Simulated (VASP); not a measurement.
All values below come from PBE GGA, VASP's PBE PAW potentials (set 64) (plane waves; VASP).

VASP ran on this input.

File POSCAR:
```
GaN
1
    3.0579610000     0.0000000000     0.0000000000
   -1.5289800000     2.6482720000     0.0000000000
    0.0000000000     0.0000000000     4.9791100000
Ga N
2 2
Direct
  0.6666670000   0.3333330000   0.4990800000
  0.3333330000   0.6666670000   0.9990800000
  0.6666670000   0.3333330000   0.8759200000
  0.3333330000   0.6666670000   0.3759200000
```

KPOINTS:
```
Regular mesh
0
Gamma
 10 10 5
```

INCAR:
```
SYSTEM = GaN
PREC = Accurate
ENCUT = 400
EDIFF = 1E-6
NELM = 100
ALGO = Normal
LREAL = .FALSE.
LASPH = .TRUE.
ISMEAR = 0
SIGMA = 0.01
GGA = PE
LMAXMIX = 4
LWAVE = .FALSE.
LCHARG = .FALSE.
ISIF = 2
```

POTCAR, in this order: Ga_d N (PBE.64 set). Program: vasp_std.

Output

File OUTCAR:
```
 ion  position               nearest neighbor table
   1  0.667  0.333  0.499-   4 1.87   4 1.87   4 1.87   3 1.88
   2  0.333  0.667  0.999-   3 1.87   3 1.87   3 1.87   4 1.88
   3  0.667  0.333  0.876-   2 1.87   2 1.87   2 1.87   1 1.88
   4  0.333  0.667  0.376-   1 1.87   1 1.87   1 1.87   2 1.88
  LATTYP: Found a hexagonal cell.
 ALAT       =     3.0579610000
 C/A-ratio  =     1.6282450953
 Subroutine PRICEL returns:
 Original cell was already a primitive cell.
 Subroutine GETGRP returns: Found 12 space group operations
The static configuration has the point symmetry C_3v.
 The point group associated with its full space group is C_6v.
The dynamic configuration has the point symmetry C_3v.
 Subroutine INISYM returns: Found 12 space group operations
 Subroutine IBZKPT returns following result:
 Found     42 irreducible k-points:

 Following reciprocal coordinates:
            Coordinates               Weight
  0.000000  0.000000  0.000000      1.000000
  0.100000  0.000000  0.000000      6.000000
  0.200000  0.000000  0.000000      6.000000
  0.300000 -0.000000  0.000000      6.000000
  0.400000 -0.000000  0.000000      6.000000
  0.500000  0.000000  0.000000      3.000000
  0.100000  0.100000  0.000000      6.000000
  0.200000  0.100000  0.000000     12.000000
  0.300000  0.100000  0.000000     12.000000
  0.400000  0.100000  0.000000     12.000000
  0.200000  0.200000  0.000000      6.000000
  0.300000  0.200000  0.000000     12.000000
  0.400000  0.200000  0.000000      6.000000
  0.300000  0.300000  0.000000      6.000000
  0.000000  0.000000  0.200000      2.000000
  0.100000  0.000000  0.200000     12.000000
  0.200000  0.000000  0.200000     12.000000
  0.300000 -0.000000  0.200000     12.000000
  0.400000 -0.000000  0.200000     12.000000
  0.500000  0.000000  0.200000      6.000000
  0.100000  0.100000  0.200000     12.000000
  0.200000  0.100000  0.200000     24.000000
  0.300000  0.100000  0.200000     24.000000
  0.400000  0.100000  0.200000     24.000000
  0.200000  0.200000  0.200000     12.000000
  0.300000  0.200000  0.200000     24.000000
  0.400000  0.200000  0.200000     12.000000
  0.300000  0.300000  0.200000     12.000000
  0.000000  0.000000  0.400000      2.000000
  0.100000  0.000000  0.400000     12.000000
  0.200000  0.000000  0.400000     12.000000
  0.300000 -0.000000  0.400000     12.000000
  0.400000 -0.000000  0.400000     12.000000
  0.500000  0.000000  0.400000      6.000000
  0.100000  0.100000  0.400000     12.000000
  0.200000  0.100000  0.400000     24.000000
  0.300000  0.100000  0.400000     24.000000
  0.400000  0.100000  0.400000     24.000000
  0.200000  0.200000  0.400000     12.000000
  0.300000  0.200000  0.400000     24.000000
...
   k-points           NKPTS =     42   k-points in BZ     NKDIM =     42   number of bands    NBANDS=     22
   number of dos      NEDOS =    301   number of ions     NIONS =      4
   total plane-waves  NPLWV =  12800
   dimension x,y,z NGX =    20 NGY =   20 NGZ =   32
   dimension x,y,z NGXF=    40 NGYF=   40 NGZF=   64
   ions per type =               2   2
   PREC   = accura    normal or accurate (medium, high low for compatibility)
   ISTART =      0    job   : 0-new  1-cont  2-samecut
   ICHARG =      2    charge: 1-file 2-atom 10-const
   ISPIN  =      1    spin polarized calculation?
   LNONCOLLINEAR =      F non collinear calculations
   LSORBIT =      F    spin-orbit coupling
   INIWAV =      1    electr: 0-lowe 1-rand  2-diag
   ENCUT  =  400.0 eV  29.40 Ry    5.42 a.u.   4.99  4.99  8.12*2*pi/ulx,y,z
   NELM   =    100;   NELMIN=  2; NELMDL= -5     # of ELM steps
...
```

**OSZICAR**
```
       N       E                     dE             d eps       ncg     rms          rms(c)
DAV:   1     0.243022233361E+03    0.24302E+03   -0.16175E+04  1988   0.271E+03
DAV:   2    -0.741048654573E+00   -0.24376E+03   -0.23656E+03  2090   0.466E+02
DAV:   3    -0.272665784610E+02   -0.26526E+02   -0.26372E+02  2202   0.138E+02
DAV:   4    -0.280641432180E+02   -0.79756E+00   -0.79629E+00  2436   0.260E+01
DAV:   5    -0.280773170228E+02   -0.13174E-01   -0.13172E-01  2158   0.295E+00    0.116E+01
DAV:   6    -0.235301034891E+02    0.45472E+01   -0.15075E+01  3340   0.633E+01    0.332E+00
DAV:   7    -0.236645601411E+02   -0.13446E+00   -0.22617E+00  2064   0.110E+01    0.300E+00
DAV:   8    -0.236624964188E+02    0.20637E-02   -0.30127E-01  2768   0.104E+01    0.831E-01
DAV:   9    -0.236386582711E+02    0.23838E-01   -0.11289E-01  3278   0.646E+00    0.291E-01
DAV:  10    -0.236395045667E+02   -0.84630E-03   -0.72253E-03  2090   0.760E-01    0.740E-02
DAV:  11    -0.236395429477E+02   -0.38381E-04   -0.75441E-04  2976   0.627E-01    0.145E-02
DAV:  12    -0.236395478087E+02   -0.48610E-05   -0.10867E-04  2654   0.164E-01    0.110E-02
DAV:  13    -0.236395479072E+02   -0.98491E-07   -0.15091E-05  3314   0.416E-02    0.361E-03
DAV:  14    -0.236395481761E+02   -0.26888E-06   -0.36821E-06  1878   0.178E-02
   1 F= -.23639548E+02 E0= -.23639548E+02  d E =-.139234E-49
```

OUTCAR:
```
------------------------ aborting loop because EDIFF is reached ----------------------------------------
  FORCE on cell =-STRESS in cart. coord.  units (eV):
  Direction    XX          YY          ZZ          XY          YZ          ZX
  --------------------------------------------------------------------------------------
  Total        8.2552845      8.2552851      8.2643929      0.0000016      0.0000000      0.0000000
  in kB      328.0170168    328.0170392    328.3789333      0.0000619      0.0000000      0.0000000
  external PRESSURE =     328.1376631 kB  Pullay stress =       0.0000000 kB
  volume of cell :       40.32
      direct lattice vectors                 reciprocal lattice vectors
     3.057961000  0.000000000  0.000000000     0.327015289  0.188802297  0.000000000
    -1.528980000  2.648272000  0.000000000     0.000000000  0.377604717  0.000000000
     0.000000000  0.000000000  4.979110000     0.000000000  0.000000000  0.200839106
  FREE ENERGIE OF THE ION-ELECTRON SYSTEM (eV)
  ---------------------------------------------------
  free  energy   TOTEN  =       -23.6395481761 eV

  energy  without entropy=      -23.6395481761  energy(sigma->0) =      -23.63954818
```
(Selected blocks of OUTCAR.)

At this cut-off the stress carries a Pulay error, which pulls relaxed volumes low.

The structure comes from a computed database's GaN entry; how it stands against other phases isn't given here. The lattice was scaled down before this run and not relaxed, so this is strongly compressed GaN, and the large positive pressure comes mainly from that compression.
